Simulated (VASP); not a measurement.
YN (rock salt): the band gap from VASP (plane waves, PAW) at several levels of theory. Gaps are without spin-orbit coupling. Each level names its cell: its own relaxed one, PBE's, or the starting one. A gap is the smallest over the k-mesh and a band path; hybrids may have named points in place of the path, and GW has the mesh alone. mBJ is a potential without an energy functional, so only the levels count.

```json
[
 {"level": "LDA (own cell)", "band gap (eV)": "0.01"},
 {"level": "PBE (own cell)", "band gap (eV)": "0.21"},
 {"level": "PBEsol (own cell)", "band gap (eV)": "0.07"},
 {"level": "RPBE (own cell)", "band gap (eV)": "0.29"},
 {"level": "AM05 (own cell)", "band gap (eV)": "0.08"},
 {"level": "PBE-D4 (own cell)", "band gap (eV)": "0.17"},
 {"level": "optB88-vdW (own cell)", "band gap (eV)": "0.26"},
 {"level": "rev-vdW-DF2 (own cell)", "band gap (eV)": "0.17"},
 {"level": "revTPSS (own cell)", "band gap (eV)": "0.14"},
 {"level": "SCAN (own cell)", "band gap (eV)": "0.59"},
 {"level": "r2SCAN (own cell)", "band gap (eV)": "0.60"},
 {"level": "r2SCAN+rVV10 (own cell)", "band gap (eV)": "0.56"},
 {"level": "mBJ (TB09) (PBE cell)", "band gap (eV)": "1.13"},
 {"level": "HSE06 (PBE cell)", "band gap (eV)": "1.12"},
 {"level": "HSEsol (PBE cell)", "band gap (eV)": "1.05"},
 {"level": "PBE0 (PBE cell)", "band gap (eV)": "1.76"},
 {"level": "B3LYP (PBE cell)", "band gap (eV)": "1.58"}
]
```

The cell of the LDA (own cell) run:

```cif
data_NY
_chemical_formula_sum 'Y1 N1'
_space_group_name_H-M_alt 'P 1'
_space_group_IT_number 1
_cell_length_a 3.40993
_cell_length_b 3.40993
_cell_length_c 3.40993
_cell_angle_alpha 60.000
_cell_angle_beta 60.000
_cell_angle_gamma 60.000
loop_
_space_group_symop_operation_xyz
  'x, y, z'
loop_
_atom_site_label
_atom_site_type_symbol
_atom_site_fract_x
_atom_site_fract_y
_atom_site_fract_z
_atom_site_occupancy
Y1 Y 0.00000 0.00000 0.00000 1
N1 N 0.50000 0.50000 0.50000 1
```

Only levels that ran to the end are used. Left out are those held back, those with too coarse a band path, GW runs whose mesh misses a band edge, hybrids' fits of cells that aren't cubic and levels without matching references; a question may draw on a part of the rest.

The compound is YN in the rock salt structure.
